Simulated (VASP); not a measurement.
Computed with PBE GGA, VASP's PBE PAW potentials (set 64) (plane waves; VASP).

A VASP calculation is set up with these files.

### INCAR
```
# general
SYSTEM=MgB2
PREC  =Accurate
ENCUT =600   # plane-wave cut-off (eV)
LREAL =F   # projection in real space or not
LASPH =T

# electronic loop
EDIFF =1E-7   # SCF stop (eV)
NELM  =100
ALGO  =Normal   # blocked Davidson

# smearing
ISMEAR=1
SIGMA =0.1

# functional
GGA   =PE   # PBE

# ions
ISIF  =2   # forces and stress, cell fixed

# output
LWAVE =F
LCHARG=F
```

### POSCAR
```
MgB2
3.0821340
  0.5000001482  -0.8660255003   0.0000000000
  0.5000001482   0.8660255003   0.0000000000
  0.0000000000   0.0000000000   1.1365922484
Mg B
1 2
Direct
  0.0046830395  -0.0046830395   0.0000000000
  0.3333330000   0.6666670000   0.5000000000
  0.6666670000   0.3333330000   0.5000000000
```

**KPOINTS**
```
kpoints
0
Gamma
10 10 8
0 0 0
```

POTCAR, in this order: Mg B (PBE.64 set). Program: vasp_std.

### Question
Estimate the energy per atom (σ→0), largest force, band gap (on the k-mesh).

### Answer

energy per atom (σ→0): -5.107 eV/atom
band gap (on the k-mesh): none (metal, semimetal or under 0.01 eV)
largest force: 0.119 eV/Å

File OSZICAR:
```
...
DAV:   7    -0.153267329731E+02    0.25923E+00   -0.12757E+00  3000   0.610E+00    0.737E-01
DAV:   8    -0.153260154876E+02    0.71749E-03   -0.72183E-02  2696   0.188E+00    0.293E-01
DAV:   9    -0.153218968368E+02    0.41187E-02   -0.13314E-02  2688   0.649E-01    0.537E-02
DAV:  10    -0.153218839842E+02    0.12853E-04   -0.11920E-03  3392   0.217E-01    0.277E-02
DAV:  11    -0.153218481113E+02    0.35873E-04   -0.16993E-04  2776   0.810E-02    0.201E-03
DAV:  12    -0.153218482711E+02   -0.15981E-06   -0.15908E-06  3504   0.118E-02    0.650E-04
DAV:  13    -0.153218482838E+02   -0.12642E-07   -0.16273E-08  2688   0.112E-03
   1 F= -.15321848E+02 E0= -.15321983E+02  d E =0.404984E-03
```

The compound is MgB2 in the AlB2 type structure. This cell was strained or had an atom moved on purpose.
